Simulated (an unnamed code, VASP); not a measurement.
**Cross-check of BN between VASP and the unnamed code**

One calculation is typed for both programs; each brings its own data sets and cutoff. How far apart do they land? The cell is generated by rule, not measured, and may not be a known phase. The cell is taken from a series of runs on this material, whose earlier steps may have relaxed or scaled it; both programs get it as it stands.

Calculated with the unnamed code; plane waves, with VASP 6.6.1 beside it; zone-centre phonons at PBEsol.

The structure was built from a prototype and need not be the compound's stable phase.

## 1. Set-up

Symmetry: Cmme, No. 67, orthorhombic system. The conventional cell has a = 3.960 Å, b = 8.589 Å, c = 3.864 Å, α = 90.00°, β = 90.00°, γ = 90.00°. B has 4 N at 1.55 Å nearest. Nearest to B lie 4 N at 1.65 Å. Nearest to N lie 4 B at 1.55 to 1.65 Å. Farther neighbours and most contacts between anions are not listed.

As a file:

```cif
data_structure
_symmetry_space_group_name_H-M 'Cmme'
_symmetry_Int_Tables_number 67
_cell_length_a 3.9602
_cell_length_b 8.5892
_cell_length_c 3.8639
_cell_angle_alpha 90.000
_cell_angle_beta 90.000
_cell_angle_gamma 90.000
_cell_volume 131.43
loop_
_atom_site_label
_atom_site_type_symbol
_atom_site_symmetry_multiplicity
_atom_site_Wyckoff_symbol
_atom_site_fract_x
_atom_site_fract_y
_atom_site_fract_z
_atom_site_occupancy
B1 B 4 a 0.75000 0.00000 0.00000 1
B2 B 4 e 0.25000 0.25000 0.00000 1
N1 N 8 m 0.50000 0.11647 0.16737 1
```

## 2. VASP: zone-centre phonons, PBEsol

Second derivatives magnify differences that forces hide, and they need a tight electronic threshold.

Lines of VASP's logs that name or quote its potential files are left out.

Contents of INCAR:

```
SYSTEM = BN
PREC = Accurate
ENCUT = 600
EDIFF = 1E-08
NELM = 120
ISMEAR = 0
SIGMA = 0.01
LREAL = .FALSE.
ALGO = Normal
GGA = PS
NBANDS = 24
LORBIT = 11
LWAVE = .FALSE.
LCHARG = .FALSE.
ISIF = 2
IBRION = 8
LEPSILON = .TRUE.
LASPH = .TRUE.
GGA_COMPAT = .FALSE.
EFERMI = MIDGAP
KPAR = 2
```

Contents of POSCAR:

```
BN
1.0
    1.9801187276     -4.2946183884      0.0000000000
    1.9801187276      4.2946183884      0.0000000000
    0.0000000000      0.0000000000      3.8639158250
B N
4 4
Direct
    0.2500000000      0.2500000000      0.0000000000
    0.7500000000      0.7500000000      0.0000000000
    0.5000000000      1.0000000000      0.0000000000
    1.0000000000      0.5000000000      0.0000000000
    0.8835283773      0.1164716227      0.1673704327
    0.3835283773      0.6164716227      0.8326295673
    0.1164716227      0.8835283773      0.8326295673
    0.6164716227      0.3835283773      0.1673704327
```

Contents of KPOINTS:

```
Automatic mesh
0
Gamma
8 8 6
0 0 0
```

Potentials, in the order of the species: B and N (PBE family, release 64).

Run with:

```sh
> mpirun -np 2 vasp_std
```

Numbers of over 12 decimals in the logs are rounded to 6 here.

Output:

```text
[banner, memory and clock lines left out]
running    2 mpi-ranks, on    1 nodes
 distrk:  each k-point on    1 cores,    2 groups
 distr:  one band on    1 cores,    1 groups

 POSCAR found type information on POSCAR B N
 POSCAR found :  2 types and       8 ions
|                                                                             |
|               ----> ADVICE to this user running VASP <----                  |
|                                                                             |
|     You enforced a specific xc type in the INCAR file but a different       |
|     [... a line on the potential file left out ...]
|     I HOPE YOU KNOW WHAT YOU ARE DOING!                                     |
|                                                                             |

 LDA part: xc-table for (Slater+PW92), standard interpolation
 POSCAR, INCAR and KPOINTS ok, starting setup
 FFT: planning ... GRIDC
 FFT: planning ... GRID_SOFT
 FFT: planning ... GRID
 WAVECAR not read
 entering main loop
       N       E                     dE             d eps       ncg     rms          rms(c)
DAV:   1     0.143838976586E+03    0.14384E+03   -0.17725E+04  4032   0.141E+03
DAV:   2    -0.563066081173E+02   -0.20015E+03   -0.18584E+03  5248   0.312E+02
DAV:   3    -0.657021277503E+02   -0.93955E+01   -0.92984E+01  5376   0.675E+01
DAV:   4    -0.658348292471E+02   -0.13270E+00   -0.13260E+00  5256   0.816E+00
DAV:   5    -0.658377981136E+02   -0.29689E-02   -0.29683E-02  5368   0.117E+00    0.141E+01
DAV:   6    -0.608453648076E+02    0.49924E+01   -0.14384E+01  4968   0.227E+01    0.548E+00
DAV:   7    -0.606614728661E+02    0.18389E+00   -0.78000E-01  5184   0.595E+00    0.367E+00
DAV:   8    -0.605888218635E+02    0.72651E-01   -0.19524E-01  5184   0.276E+00    0.431E-01
DAV:   9    -0.605895018615E+02   -0.68000E-03   -0.19291E-02  5040   0.985E-01    0.192E-01
DAV:  10    -0.605899036127E+02   -0.40175E-03   -0.16049E-03  5248   0.277E-01    0.634E-02
DAV:  11    -0.605900083889E+02   -0.10478E-03   -0.22267E-04  5264   0.941E-02    0.331E-02
DAV:  12    -0.605900462448E+02   -0.37856E-04   -0.34236E-05  5168   0.388E-02    0.677E-03
DAV:  13    -0.605900477857E+02   -0.15409E-05   -0.15915E-06  5272   0.913E-03    0.189E-03
DAV:  14    -0.605900480301E+02   -0.24446E-06   -0.30552E-07  5216   0.374E-03    0.121E-03
DAV:  15    -0.605900479894E+02    0.40752E-07   -0.18460E-08  3976   0.908E-04    0.227E-04
DAV:  16    -0.605900480005E+02   -0.11130E-07   -0.35914E-09  3664   0.478E-04    0.778E-05
DAV:  17    -0.605900480003E+02    0.19759E-09   -0.55339E-10  3352   0.183E-04
   1 F= -.60590048E+02 E0= -.60590048E+02  d E =0.000000E+00
 Linear response reoptimize wavefunctions to high precision
DAV:   1    -0.605900479993E+02    0.98044E-09   -0.10849E-10  3408   0.746E-05
DAV:   2    -0.605900479994E+02   -0.20009E-10   -0.20768E-11  3104   0.303E-05
 Linear response G [H, r] |phi>, progress :
  Direction:   1
       N       E                     dE             d eps       ncg     rms
RMM:   1    -0.130618728404E+03   -0.13062E+03    0.89760E+01  9489   0.931E+01
RMM:   2    -0.117740611438E+03    0.12878E+02   -0.11178E+01  6625   0.238E+01
RMM:   3    -0.117874790323E+03   -0.13418E+00   -0.20816E-01  6970   0.258E+00
RMM:   4    -0.117881177938E+03   -0.63876E-02   -0.41522E-03  7306   0.436E-01
RMM:   5    -0.117881439902E+03   -0.26196E-03   -0.10774E-04  7305   0.800E-02
RMM:   6    -0.117881461624E+03   -0.21721E-04    0.67019E-06  7510   0.156E-02
RMM:   7    -0.117881463591E+03   -0.19671E-05    0.47768E-07  7387   0.371E-03
RMM:   8    -0.117881463860E+03   -0.26886E-06   -0.15474E-06  7104   0.117E-03
RMM:   9    -0.117881464110E+03   -0.24986E-06   -0.14336E-05  5943   0.714E-04
RMM:  10    -0.117881464094E+03    0.15949E-07   -0.69882E-06  5211   0.621E-04
RMM:  11    -0.117881464118E+03   -0.24866E-07   -0.32506E-05  4580   0.605E-04
RMM:  12    -0.117881464093E+03    0.25610E-07    0.46589E-06  4379   0.603E-04
RMM:  13    -0.117881464125E+03   -0.32277E-07   -0.13701E-05  4216   0.602E-04
 Linear response G [H, r] |phi>, progress :
  Direction:   2
       N       E                     dE             d eps       ncg     rms
RMM:   1    -0.141166841817E+03   -0.14117E+03   -0.27281E+00  9928   0.921E+01
RMM:   2    -0.117521621168E+03    0.23645E+02   -0.13591E+01  6640   0.256E+01
RMM:   3    -0.117686080098E+03   -0.16446E+00   -0.23831E-01  7054   0.288E+00
RMM:   4    -0.117695346157E+03   -0.92661E-02    0.28818E-03  7286   0.469E-01
RMM:   5    -0.117696191134E+03   -0.84498E-03    0.14470E-03  7287   0.869E-02
RMM:   6    -0.117696337793E+03   -0.14666E-03    0.32557E-04  7429   0.167E-02
RMM:   7    -0.117696365552E+03   -0.27759E-04    0.60803E-05  7399   0.384E-03
RMM:   8    -0.117696370738E+03   -0.51860E-05    0.10020E-05  7130   0.109E-03
[...]
RMM:   9    -0.400703701113E-01   -0.19353E-06    0.55241E-10 11725   0.204E-04    0.385E-05
RMM:  10    -0.400703470113E-01    0.23100E-07    0.55633E-09 11454   0.627E-05    0.122E-05
RMM:  11    -0.400704153940E-01   -0.68383E-07    0.69912E-09 11663   0.253E-05    0.490E-06
RMM:  12    -0.400704112846E-01    0.41094E-08    0.23364E-10 11865   0.166E-05    0.246E-06
 first order change of Fermi-energy   0.16840E-04
 force on displaced ion       1 direction 3 :   0.000  -0.000 -14.415
[...]
RMM:  13    -0.419603857461E-01    0.13761E-08   -0.26838E-07  9925   0.133E-05    0.405E-07
RMM:  14    -0.419603854254E-01    0.32071E-09   -0.25542E-07  8552   0.867E-06    0.240E-07
RMM:  15    -0.419603852257E-01    0.19970E-09   -0.27845E-07  5656   0.788E-06    0.938E-08
 first order change of Fermi-energy   0.52195E-04
 force on displaced ion       3 direction 2 :   0.000  -8.709   0.000
 Born effective charge ion    3 direction 2 :   0.000   3.824   0.000
 Linear response progress:
  Degree of freedom:   6/  9
       N       E                     dE             d eps       ncg     rms          rms(c)
RMM:   1    -0.397916067870E-01   -0.39792E-01    0.43417E-03 14121   0.120E+00
RMM:   2    -0.362829485761E-01    0.35087E-02   -0.23258E-03  9032   0.338E-01    0.126E-01
RMM:   3    -0.361205482370E-01    0.16240E-03   -0.11043E-04  9351   0.637E-02    0.724E-02
RMM:   4    -0.360926646606E-01    0.27884E-04   -0.86437E-05  9164   0.569E-02    0.983E-03
RMM:   5    -0.360223179884E-01    0.70347E-04   -0.52951E-06  9506   0.122E-02    0.346E-03
RMM:   6    -0.360069585272E-01    0.15359E-04   -0.33281E-07  9581   0.339E-03    0.150E-03
RMM:   7    -0.359999288849E-01    0.70296E-05   -0.30180E-07  9474   0.246E-03    0.573E-04
RMM:   8    -0.359978769568E-01    0.20519E-05   -0.22812E-08  9557   0.993E-04    0.190E-04
RMM:   9    -0.359976592567E-01    0.21770E-06   -0.88495E-09  9603   0.355E-04    0.629E-05
RMM:  10    -0.359977926884E-01   -0.13343E-06    0.66795E-09  9443   0.108E-04    0.124E-05
RMM:  11    -0.359977728232E-01    0.19865E-07    0.14006E-08  9889   0.335E-05    0.597E-06
RMM:  12    -0.359977816188E-01   -0.87956E-08    0.42084E-08  9835   0.140E-05    0.139E-06
 first order change of Fermi-energy   0.10772E-03
 force on displaced ion       3 direction 3 :   4.604  -0.000  -3.403
 Born effective charge ion    3 direction 3 :   2.034   0.000   0.879
 Linear response progress:
  Degree of freedom:   7/  9
       N       E                     dE             d eps       ncg     rms          rms(c)
RMM:   1    -0.254677034299E+00   -0.25468E+00    0.13591E-01 20642   0.292E+00
RMM:   2    -0.246191532852E+00    0.84855E-02   -0.11416E-02 15462   0.642E-01    0.268E-01
RMM:   3    -0.245979965560E+00    0.21157E-03   -0.37097E-03 15845   0.304E-01    0.121E-01
RMM:   4    -0.247198314909E+00   -0.12183E-02   -0.90740E-04 16332   0.144E-01    0.404E-02
RMM:   5    -0.247581892207E+00   -0.38358E-03   -0.53439E-05 16221   0.408E-02    0.853E-03
RMM:   6    -0.247647731046E+00   -0.65839E-04   -0.47548E-06 16704   0.108E-02    0.278E-03
RMM:   7    -0.247614971228E+00    0.32760E-04   -0.74393E-07 16246   0.474E-03    0.413E-04
RMM:   8    -0.247616264953E+00   -0.12937E-05   -0.23955E-09 17166   0.650E-04    0.156E-04
RMM:   9    -0.247617255106E+00   -0.99015E-06    0.53199E-10 17148   0.191E-04    0.240E-05
RMM:  10    -0.247617395139E+00   -0.14003E-06    0.61154E-09 17464   0.493E-05    0.973E-06
RMM:  11    -0.247617394343E+00    0.79532E-09    0.21835E-08 17515   0.235E-05    0.350E-06
 first order change of Fermi-energy   0.99237E-04
 force on displaced ion       5 direction 1 : -15.690  -0.000   0.006
 Born effective charge ion    5 direction 1 :  -3.358   0.001  -0.000
 Linear response progress:
  Degree of freedom:   8/  9
       N       E                     dE             d eps       ncg     rms          rms(c)
RMM:   1    -0.256671460725E+00   -0.25667E+00    0.15483E-01 12058   0.296E+00
RMM:   2    -0.247848660567E+00    0.88228E-02   -0.11400E-02  9035   0.656E-01    0.307E-01
RMM:   3    -0.247382364849E+00    0.46630E-03   -0.59205E-03  9223   0.383E-01    0.138E-01
RMM:   4    -0.248179828004E+00   -0.79746E-03   -0.58110E-04  9468   0.131E-01    0.656E-02
RMM:   5    -0.248898811718E+00   -0.71898E-03   -0.12772E-04  9261   0.589E-02    0.219E-02
RMM:   6    -0.249068563339E+00   -0.16975E-03   -0.91029E-06  9678   0.158E-02    0.769E-03
RMM:   7    -0.249072216788E+00   -0.36534E-05   -0.58907E-07  9653   0.484E-03    0.204E-03
RMM:   8    -0.249074463443E+00   -0.22467E-05    0.37281E-08  9802   0.146E-03    0.453E-04
RMM:   9    -0.249074103558E+00    0.35989E-06    0.48514E-08  9955   0.362E-04    0.172E-04
RMM:  10    -0.249074177138E+00   -0.73580E-07    0.23929E-08  9822   0.173E-04    0.338E-05
RMM:  11    -0.249074386587E+00   -0.20945E-06    0.41319E-08  9938   0.581E-05    0.131E-05
RMM:  12    -0.249074359321E+00    0.27266E-07    0.10091E-07  9906   0.348E-05    0.434E-06
RMM:  13    -0.249074380809E+00   -0.21488E-07    0.54331E-08 10036   0.192E-05    0.190E-06
RMM:  14    -0.249074378389E+00    0.24200E-08    0.20730E-08  9508   0.161E-05    0.464E-07
 first order change of Fermi-energy   0.85798E+00
 force on displaced ion       5 direction 2 :  -0.000 -18.718  -6.534
 Born effective charge ion    5 direction 2 :   0.000  -4.172   0.136
 Linear response progress:
  Degree of freedom:   9/  9
       N       E                     dE             d eps       ncg     rms          rms(c)
RMM:   1    -0.251939609812E+00   -0.25194E+00    0.41347E-02 12168   0.274E+00
RMM:   2    -0.239474536918E+00    0.12465E-01   -0.10508E-02  8958   0.629E-01    0.210E-01
RMM:   3    -0.240261371999E+00   -0.78684E-03   -0.17645E-03  8819   0.236E-01    0.100E-01
RMM:   4    -0.241404928889E+00   -0.11436E-02   -0.48960E-04  8809   0.117E-01    0.347E-02
RMM:   5    -0.241692015426E+00   -0.28709E-03   -0.41082E-05  9449   0.331E-02    0.170E-02
RMM:   6    -0.241703603174E+00   -0.11588E-04   -0.52245E-07  9374   0.938E-03    0.504E-03
RMM:   7    -0.241722947287E+00   -0.19344E-04   -0.30491E-07  9558   0.353E-03    0.775E-04
RMM:   8    -0.241723010641E+00   -0.63355E-07   -0.90910E-08  9703   0.681E-04    0.395E-04
RMM:   9    -0.241722689600E+00    0.32104E-06   -0.17658E-09  9345   0.450E-04    0.913E-05
RMM:  10    -0.241722889909E+00   -0.20031E-06   -0.30344E-08  9719   0.127E-04    0.340E-05
RMM:  11    -0.241722850048E+00    0.39861E-07    0.33309E-09  9443   0.781E-05    0.137E-05
RMM:  12    -0.241722909101E+00   -0.59053E-07   -0.37955E-09 10072   0.330E-05    0.394E-06
RMM:  13    -0.241722893046E+00    0.16055E-07   -0.59455E-09  9765   0.222E-05    0.104E-06
RMM:  14    -0.241722893102E+00   -0.56818E-10   -0.10292E-09  9086   0.187E-05    0.407E-07
 first order change of Fermi-energy  -0.51739E-01
 force on displaced ion       5 direction 3 :  -0.000  -6.541 -15.609
 Born effective charge ion    5 direction 3 :   0.000   0.316  -0.820
 Born effective charges drift removed
 Linear response finished
```

(Part 1 of 3 ends here.)

[Lines on the potential files, build, host, timing and source positions are cut from VASP's logs without a mark.]

[Logs are printed without paths, hosts, clocks, repeated set-up lines and the standing remarks that a program may print on its own settings, such as how far it seeks lower states.]

[Hosts, paths, dates, database ids (printed as entryN), source tags and the programs' standing remarks are cut or masked in the printed files.]
